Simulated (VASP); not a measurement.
# EuF2 (Fm-3m) in VASP: further runs

Runs on EuF2. Level: LDA+U. Tasks: single point.

Everything below comes from runs of VASP 6.6.1. Logs are shortened: lines on timing, memory, paths and dates and some standing lists are left out, and cuts for length are marked.

## 1. The cell of the first run

The structure is cubic, space group Fm-3m (No. 225). Conventional cell: a = 5.796 Å, b = 5.796 Å, c = 5.796 Å, α = 90.00°, β = 90.00°, γ = 90.00°. Eu (site symmetry m-3m) has 8 F at 2.51 Å within 3.3 Å. F (site symmetry -43m) has 4 Eu at 2.51 Å and 6 F at 2.90 Å within 3.3 Å.

## 2. Single point, LDA+U, collinear spin, antiferromagnetic start

Contents of INCAR:

```
SYSTEM = EuF2
ALGO = Normal
EDIFF = 1E-6
ENCUT = 520
GGA = CA
ISIF = 2
ISMEAR = 0
ISPIN = 2
LASPH = .TRUE.
LCHARG = .FALSE.
LDAU = .TRUE.
LDAUJ = 0.5 0
LDAUL = 3 -1
LDAUPRINT = 1
LDAUTYPE = 1
LDAUU = 7 0
LMAXMIX = 6
LORBIT = 11
LREAL = .FALSE.
LWAVE = .FALSE.
MAGMOM = 7 -7 0 0 0 0
NBANDS = 44
NELM = 150
PREC = Accurate
SIGMA = 0.05
```

Contents of KPOINTS:

```
k-points
0
G
  6 6 6
  0 0 0
```

Contents of POSCAR:

```
EuF2
1.0
    0.0000000000      2.8979990200      2.8979990200
    2.8979990200      0.0000000000      2.8979990200
    5.7959980400      5.7959980400      0.0000000000
Eu F
2 4
Direct
    0.0000000000      0.0000000000      0.0000000000
    0.0000000000      0.0000000000      0.5000000000
    0.2500000000      0.2500000000      0.1250000000
    0.7500000000      0.7500000000      0.3750000000
    0.2500000000      0.2500000000      0.6250000000
    0.7500000000      0.7500000000      0.8750000000
```

Potentials or basis: VASP PAW PBE potentials, release 64 (Eu, F).

Started as:

```
$ cat potpaw_PBE.64/Eu/POTCAR potpaw_PBE.64/F/POTCAR > POTCAR
$ mpirun -np 1 vasp_std > vasp.out
```

OUTCAR:

```text
SYSTEM = EuF2
   EDIFF = 1E-6
   ENCUT = 520
   GGA = CA
   ISIF = 2
   ISMEAR = 0
   ISPIN = 2
   LASPH = .TRUE.
   LORBIT = 11
   LREAL = .FALSE.
   NELM = 150
   PREC = Accurate

 ion  position               nearest neighbor table
   1  0.000  0.000  0.000-   6 2.51   6 2.51   4 2.51   5 2.51   3 2.51   3 2.51   3 2.51   6 2.51

   2  0.000  0.000  0.500-   4 2.51   4 2.51   3 2.51   6 2.51   5 2.51   5 2.51   5 2.51   4 2.51

   3  0.250  0.250  0.125-   1 2.51   1 2.51   2 2.51   1 2.51
   4  0.750  0.750  0.375-   1 2.51   2 2.51   2 2.51   2 2.51
   5  0.250  0.250  0.625-   2 2.51   2 2.51   1 2.51   2 2.51
   6  0.750  0.750  0.875-   2 2.51   1 2.51   1 2.51   1 2.51

  LATTYP: Found a trigonal (rhomboedric) cell.
 ALAT       =     7.0986188741
 COS(alpha) =     0.8333333333

  Lattice vectors:

 A1 = (   5.7959980400,   2.8979990200,  -2.8979990200)
 A2 = (   2.8979990200,   2.8979990200,  -5.7959980400)
 A3 = (   2.8979990200,   5.7959980400,  -2.8979990200)

Analysis of symmetry for initial positions (statically):
=====================================================================
 Subroutine PRICEL returns following result:

  LATTYP: Found a face centered cubic cell.
 ALAT       =     5.7959980400
[... 12 lines left out ...]
 Subroutine GETGRP returns: Found 12 space group operations
 (whereof 12 operations were pure point group operations)
 out of a pool of 12 trial point group operations.

The static configuration has the point symmetry D_3d.

Analysis of symmetry for dynamics (positions and initial velocities):
=====================================================================
 Subroutine PRICEL returns following result:

  LATTYP: Found a face centered cubic cell.
 ALAT       =     5.7959980400
[... 12 lines left out ...]
 Subroutine GETGRP returns: Found 12 space group operations
 (whereof 12 operations were pure point group operations)
 out of a pool of 12 trial point group operations.

The dynamic configuration has the point symmetry D_3d.

Analysis of structural, dynamic, and magnetic symmetry:
=====================================================================
 Subroutine PRICEL returns following result:

  LATTYP: Found a face centered cubic cell.
 ALAT       =     5.7959980400
[... 12 lines left out ...]
 Subroutine GETGRP returns: Found 12 space group operations
 (whereof 12 operations were pure point group operations)
 out of a pool of 12 trial point group operations.

The overall configuration has the point symmetry D_3d.

 Subroutine INISYM returns: Found 12 space group operations
 (whereof 12 operations are pure point group operations),
 and found     2 'primitive' translations

----------------------------------------------------------------------------------------

                                     Primitive cell

  volume of cell :      48.6771

  direct lattice vectors                    reciprocal lattice vectors
     0.000000000  2.897999020  2.897999020    -0.172532840  0.172532840  0.172532840
     2.897999020  0.000000000  2.897999020     0.172532840 -0.172532840  0.172532840
     2.897999020  2.897999020  0.000000000     0.172532840  0.172532840 -0.172532840

  length of vectors
[... 162 lines left out ...]
  o =  0.9804  v =  0.4074 -0.0000  0.3133  0.2925 -0.4935 -0.0022  0.6378  0.0000  0.0000  0.0000  0.0000  0.0000  0.0000  0.0000      0.0000  0.0000  0.0000  0.0000  0.0000  0.0000  0.0000  0.0000  0.0000  0.0000  0.0000  0.0000  0.0000  0.0000
  o =  0.9804  v = -0.4564  0.0034 -0.3536 -0.5773 -0.3536 -0.0000  0.4564  0.0000  0.0000  0.0000  0.0000  0.0000  0.0000  0.0000      0.0000  0.0000  0.0000  0.0000  0.0000  0.0000  0.0000  0.0000  0.0000  0.0000  0.0000  0.0000  0.0000  0.0000
  o =  0.9820  v =  0.4955 -0.0000 -0.6401 -0.0019 -0.2455 -0.4972 -0.1929  0.0000  0.0000  0.0000  0.0000  0.0000  0.0000  0.0000      0.0000  0.0000  0.0000  0.0000  0.0000  0.0000  0.0000  0.0000  0.0000  0.0000  0.0000  0.0000  0.0000  0.0000
  o =  0.9820  v = -0.0673  0.0000  0.0830  0.0014  0.5970 -0.6476  0.4613  0.0000  0.0000  0.0000  0.0000  0.0000  0.0000  0.0000      0.0000  0.0000  0.0000  0.0000  0.0000  0.0000  0.0000  0.0000  0.0000  0.0000  0.0000  0.0000  0.0000  0.0000
  o =  0.9820  v = -0.3536 -0.0000  0.4564 -0.0000 -0.4564 -0.5774 -0.3536  0.0000  0.0000  0.0000  0.0000  0.0000  0.0000  0.0000      0.0000  0.0000  0.0000  0.0000  0.0000  0.0000  0.0000  0.0000  0.0000  0.0000  0.0000  0.0000  0.0000  0.0000
  o =  0.9929  v =  0.0016  1.0000  0.0012  0.0020  0.0012 -0.0000 -0.0016  0.0000  0.0000  0.0000  0.0000  0.0000  0.0000  0.0000      0.0000  0.0000  0.0000  0.0000  0.0000  0.0000  0.0000  0.0000  0.0000  0.0000  0.0000  0.0000  0.0000  0.0000

atom =   2  type =  1  l = 3

 onsite density matrix

spin component  1

  0.0020 -0.0000  0.0004  0.0000  0.0000 -0.0000  0.0000
 -0.0000  0.0076 -0.0000 -0.0000 -0.0000 -0.0000  0.0000
  0.0004 -0.0000  0.0018 -0.0000  0.0000  0.0000 -0.0000
  0.0000 -0.0000 -0.0000  0.0024 -0.0000 -0.0000 -0.0000
  0.0000 -0.0000  0.0000 -0.0000  0.0018 -0.0000 -0.0004
 -0.0000 -0.0000  0.0000 -0.0000 -0.0000  0.0015 -0.0000
  0.0000  0.0000 -0.0000 -0.0000 -0.0004 -0.0000  0.0020

spin component  2

  0.9810  0.0000 -0.0008  0.0000  0.0000  0.0000 -0.0000
  0.0000  0.9929  0.0000  0.0000  0.0000  0.0000 -0.0000
 -0.0008  0.0000  0.9814  0.0000  0.0000 -0.0000 -0.0000
  0.0000  0.0000  0.0000  0.9804  0.0000  0.0000 -0.0000
  0.0000  0.0000  0.0000  0.0000  0.9814  0.0000  0.0008
  0.0000  0.0000 -0.0000  0.0000  0.0000  0.9820  0.0000
 -0.0000 -0.0000 -0.0000 -0.0000  0.0008  0.0000  0.9810

 occupancies and eigenvectors

  o =  0.0015  v =  0.3536 -0.0000 -0.4564  0.0000  0.4564  0.5774  0.3536  0.0000  0.0000  0.0000  0.0000  0.0000  0.0000  0.0000      0.0000  0.0000  0.0000  0.0000  0.0000  0.0000  0.0000  0.0000  0.0000  0.0000  0.0000  0.0000  0.0000  0.0000
  o =  0.0015  v =  0.1105  0.0000 -0.1550  0.0022  0.4717 -0.7827  0.3586  0.0000  0.0000  0.0000  0.0000  0.0000  0.0000  0.0000      0.0000  0.0000  0.0000  0.0000  0.0000  0.0000  0.0000  0.0000  0.0000  0.0000  0.0000  0.0000  0.0000  0.0000
  o =  0.0015  v = -0.4876  0.0000  0.6266  0.0074  0.4407  0.2323  0.3484  0.0000  0.0000  0.0000  0.0000  0.0000  0.0000  0.0000      0.0000  0.0000  0.0000  0.0000  0.0000  0.0000  0.0000  0.0000  0.0000  0.0000  0.0000  0.0000  0.0000  0.0000
  o =  0.0023  v = -0.5280  0.0000 -0.4033 -0.0788  0.4526  0.0077 -0.5895  0.0000  0.0000  0.0000  0.0000  0.0000  0.0000  0.0000      0.0000  0.0000  0.0000  0.0000  0.0000  0.0000  0.0000  0.0000  0.0000  0.0000  0.0000  0.0000  0.0000  0.0000
  o =  0.0023  v = -0.3713 -0.0000 -0.2956  0.8127 -0.2126  0.0007  0.2630  0.0000  0.0000  0.0000  0.0000  0.0000  0.0000  0.0000      0.0000  0.0000  0.0000  0.0000  0.0000  0.0000  0.0000  0.0000  0.0000  0.0000  0.0000  0.0000  0.0000  0.0000
  o =  0.0024  v =  0.4564  0.0008  0.3536  0.5774  0.3536 -0.0000 -0.4564  0.0000  0.0000  0.0000  0.0000  0.0000  0.0000  0.0000      0.0000  0.0000  0.0000  0.0000  0.0000  0.0000  0.0000  0.0000  0.0000  0.0000  0.0000  0.0000  0.0000  0.0000
  o =  0.0076  v = -0.0003  1.0000 -0.0003 -0.0004 -0.0003 -0.0000  0.0003  0.0000  0.0000  0.0000  0.0000  0.0000  0.0000  0.0000      0.0000  0.0000  0.0000  0.0000  0.0000  0.0000  0.0000  0.0000  0.0000  0.0000  0.0000  0.0000  0.0000  0.0000
  o =  0.9804  v =  0.0000  0.0000  0.0000  0.0000  0.0000  0.0000  0.0000  0.4480  0.0000  0.3492 -0.7920  0.1389 -0.0006 -0.1757      0.0000  0.0000  0.0000  0.0000  0.0000  0.0000  0.0000  0.0000  0.0000  0.0000  0.0000  0.0000  0.0000  0.0000
  o =  0.9804  v =  0.0000  0.0000  0.0000  0.0000  0.0000  0.0000  0.0000 -0.4647  0.0000 -0.3579 -0.1986  0.4803  0.0023 -0.6211      0.0000  0.0000  0.0000  0.0000  0.0000  0.0000  0.0000  0.0000  0.0000  0.0000  0.0000  0.0000  0.0000  0.0000
  o =  0.9804  v =  0.0000  0.0000  0.0000  0.0000  0.0000  0.0000  0.0000  0.4564 -0.0034  0.3536  0.5773  0.3536 -0.0000 -0.4564      0.0000  0.0000  0.0000  0.0000  0.0000  0.0000  0.0000  0.0000  0.0000  0.0000  0.0000  0.0000  0.0000  0.0000
  o =  0.9820  v =  0.0000  0.0000  0.0000  0.0000  0.0000  0.0000  0.0000  0.4999 -0.0000 -0.6452 -0.0021 -0.3359 -0.3898 -0.2627      0.0000  0.0000  0.0000  0.0000  0.0000  0.0000  0.0000  0.0000  0.0000  0.0000  0.0000  0.0000  0.0000  0.0000
  o =  0.9820  v =  0.0000  0.0000  0.0000  0.0000  0.0000  0.0000  0.0000 -0.0111  0.0000  0.0181 -0.0011 -0.5512  0.7174 -0.4254      0.0000  0.0000  0.0000  0.0000  0.0000  0.0000  0.0000  0.0000  0.0000  0.0000  0.0000  0.0000  0.0000  0.0000
  o =  0.9820  v =  0.0000  0.0000  0.0000  0.0000  0.0000  0.0000  0.0000  0.3536  0.0000 -0.4564  0.0000  0.4564  0.5774  0.3536      0.0000  0.0000  0.0000  0.0000  0.0000  0.0000  0.0000  0.0000  0.0000  0.0000  0.0000  0.0000  0.0000  0.0000
  o =  0.9929  v =  0.0000  0.0000  0.0000  0.0000  0.0000  0.0000  0.0000 -0.0016 -1.0000 -0.0012 -0.0020 -0.0012  0.0000  0.0016      0.0000  0.0000  0.0000  0.0000  0.0000  0.0000  0.0000  0.0000  0.0000  0.0000  0.0000  0.0000  0.0000  0.0000

 number of electron      61.9999980 magnetization       0.0000000

 Free energy of the ion-electron system (eV)
  ---------------------------------------------------
  ext. energy  EPLUGINS =         0.00000000
  ---------------------------------------------------
  free energy    TOTEN  =       -54.08136428 eV

  energy without entropy =      -54.08136428  energy(sigma->0) =      -54.08136428

 E-fermi :   2.4146     XC(G=0): -10.3650

 val. band max:        2.0469099563   @ k =  -0.3333   0.3333   0.0000
 cond. band min:       3.9118338926   @ k =   0.0000   0.0000   0.0000
 fundamental gap:      1.8649239363
 Fermi energy:         2.4146477951

 spin component 1

 k-point     1 :       0.0000    0.0000    0.0000
  band No.  band energies     occupation
      1     -36.8100      1.00000
      2     -33.9734      1.00000
      3     -21.6574      1.00000
      4     -21.5854      1.00000
      5     -21.4055      1.00000
      6     -21.1284      1.00000
[... 2201 lines left out ...]
     42      10.2884      0.00000
     43      10.5113      0.00000

 [... further k-points ...]

 [bands above 43 left out]

------------------------ aborting loop because EDIFF is reached ----------------------------------------

  FORCE on cell =-STRESS in cart. coord.  units (eV):
  Direction    XX          YY          ZZ          XY          YZ          ZX
  --------------------------------------------------------------------------------------
  -------------------------------------------------------------------------------------
  Total       -2.5405257     -2.5405257     -2.5405257     -0.0002099      0.0002099      0.0002099
  in kB      -41.8099332    -41.8099332    -41.8099332     -0.0034542      0.0034542      0.0034542
  external PRESSURE =     -41.8099332 kB  Pullay stress =       0.0000000 kB

 VOLUME and BASIS-vectors are now :
 -----------------------------------------------------------------------------
  energy-cutoff  :      520.00
  volume of cell :       97.35
      direct lattice vectors                 reciprocal lattice vectors
     0.000000000  2.897999020  2.897999020    -0.172532840  0.172532840  0.172532840
     2.897999020  0.000000000  2.897999020     0.172532840 -0.172532840  0.172532840
     5.795998040  5.795998040  0.000000000     0.086266420  0.086266420 -0.086266420

 POSITION                                       TOTAL-FORCE (eV/Angst)
 -----------------------------------------------------------------------------------
      0.00000      0.00000      0.00000         0.000000      0.000000     -0.000000
      2.89800      2.89800      0.00000         0.000000     -0.000000     -0.000000
      1.44900      1.44900      1.44900         0.000142      0.000142     -0.000142
      4.34700      4.34700      4.34700        -0.000142     -0.000142      0.000142
      4.34700      4.34700      1.44900         0.000142      0.000142     -0.000142
      7.24500      7.24500      4.34700        -0.000142     -0.000142      0.000142
 -----------------------------------------------------------------------------------
    total drift:                                0.000000     -0.000000     -0.000000

  FREE ENERGIE OF THE ION-ELECTRON SYSTEM (eV)
  ---------------------------------------------------
  free  energy   TOTEN  =       -54.0813642766 eV

  energy  without entropy=      -54.0813642766  energy(sigma->0) =      -54.08136428

 total charge

# of ion       s       p       d       f       tot
--------------------------------------------------
    1        2.010   5.748   0.203   6.890  14.851
    2        2.010   5.748   0.203   6.890  14.851
    3        1.725   4.343   0.000   0.000   6.068
    4        1.725   4.343   0.000   0.000   6.068
    5        1.725   4.343   0.000   0.000   6.068
    6        1.725   4.343   0.000   0.000   6.068
--------------------------------------------------
tot         10.919  28.869   0.406  13.780  53.974

 magnetization (x)

# of ion       s       p       d       f       tot
--------------------------------------------------
    1       -0.012  -0.096   0.020   6.854   6.766
    2        0.012   0.096  -0.020  -6.854  -6.766
    3       -0.000  -0.008   0.000   0.000  -0.009
    4        0.000   0.008   0.000   0.000   0.009
    5        0.000   0.008   0.000   0.000   0.009
    6       -0.000  -0.008   0.000   0.000  -0.009
--------------------------------------------------
tot          0.000   0.000   0.000   0.000   0.000
```

It took 12 min on 1 thread of Intel Xeon 8259CL, shared host; peak memory 0.35 GiB.

What came out:

```
Free energy                                           : -54.0814 eV
Pressure                                              : -4.2 GPa
Band gap on the k mesh                                : 1.86 eV
Net moment                                            : 0.00 μB per cell
Site moments                                          : Eu +6.77, -6.77; F -0.01, +0.01 (each value once) μB
Valence electrons inside the program's atomic spheres : Eu 14.85; F 6.07
```

Eigenvalues of the final occupation matrices:
```
    site  spin  trace                         eigenvalues
site 1 f     1   6.88  0.98 0.98 0.98 0.98 0.98 0.98 0.99
site 1 f     2   0.02  0.00 0.00 0.00 0.00 0.00 0.00 0.01
site 2 f     1   0.02  0.00 0.00 0.00 0.00 0.00 0.00 0.01
site 2 f     2   6.88  0.98 0.98 0.98 0.98 0.98 0.98 0.99
```

Caveat: the cell stands under tension; the PAW data sets were made with another functional, which shifts forces and pressure a little; spin-orbit coupling is left out, which moves the levels of the heavy elements. A k mesh can miss the band edges.

## 3. Single point, LDA+U, collinear spin, antiferromagnetic start

Contents of INCAR:

```
ALGO = Normal
EDIFF = 1E-6
ENCUT = 520
GGA = CA
ISIF = 2
ISMEAR = 0
ISPIN = 2
LASPH = T
LCHARG = F
LDAU = T
LDAUJ = 0.5 0
LDAUL = 3 -1
LDAUPRINT = 1
LDAUTYPE = 1
LDAUU = 7 0
LMAXMIX = 6
LORBIT = 11
LREAL = F
LWAVE = F
MAGMOM = 7.43 -7.43 0 0 0 0
NBANDS = 44
NELM = 150
PREC = Accurate
SIGMA = 0.05
```

Contents of KPOINTS:

```
k-points
0
Gamma
  6 6 6
```

POSCAR is that of step 2.

Potentials or basis: VASP PAW PBE potentials, release 64 (Eu, F).

Started as:

```
$ cat potpaw_PBE.64/Eu/POTCAR potpaw_PBE.64/F/POTCAR > POTCAR
$ mpirun -np 1 vasp_std > vasp.out
```

It took 13 min on 1 thread of Intel Xeon 8259CL, shared host; peak memory 0.35 GiB.

The run converged. Its results:

```yaml
Free_energy: -54.0814 eV
Pressure: -4.2 GPa
Band_gap_on_the_k_mesh: 1.86 eV
Net_moment: 0.00 μB per cell
Site_moments: Eu +6.77, -6.77; F -0.01, +0.01 (each value once) μB
Valence_electrons_inside_the_program's_atomic_spheres: Eu 14.85; F 6.07
```

Levels at points of the mesh, in eV from the valence-band top:
Spin up:
```csv
k point,band 29,band 30,band 31,band 32,band 33,band 34
"(0.00, 0.00, 0.00)",-0.07,-0.03,-0.03,1.86,4.78,4.78
"(0.50, 0.00, 0.00)",-0.08,-0.06,-0.01,3.05,5.06,5.13
"(0.00, 0.00, 0.50)",-0.08,-0.03,-0.03,3.17,3.33,4.77
"(0.50, 0.00, 0.50)",-0.09,-0.06,-0.01,3.40,3.84,5.39
```
Spin down:
| k point | band 29 | band 30 | band 31 | band 32 | band 33 | band 34 |
| --- | --- | --- | --- | --- | --- | --- |
| (0.00, 0.00, 0.00) | -0.07 | -0.03 | -0.03 | 1.86 | 4.78 | 4.78 |
| (0.50, 0.00, 0.00) | -0.08 | -0.06 | -0.01 | 3.05 | 5.06 | 5.13 |
| (0.00, 0.00, 0.50) | -0.08 | -0.03 | -0.03 | 3.17 | 3.33 | 4.77 |
| (0.50, 0.00, 0.50) | -0.09 | -0.06 | -0.01 | 3.40 | 3.84 | 5.39 |

Eigenvalues of the final occupation matrices:
| site | spin | trace | eigenvalues |
| --- | --- | --- | --- |
| site 1 f | 1 | 6.88 | 0.98 0.98 0.98 0.98 0.98 0.98 0.99 |
| site 1 f | 2 | 0.02 | 0.00 0.00 0.00 0.00 0.00 0.00 0.01 |
| site 2 f | 1 | 0.02 | 0.00 0.00 0.00 0.00 0.00 0.00 0.01 |
| site 2 f | 2 | 6.88 | 0.98 0.98 0.98 0.98 0.98 0.98 0.99 |

Caveat: the cell stands under tension; the PAW data sets were made with another functional, which shifts forces and pressure a little; spin-orbit coupling is left out, which moves the levels of the heavy elements.
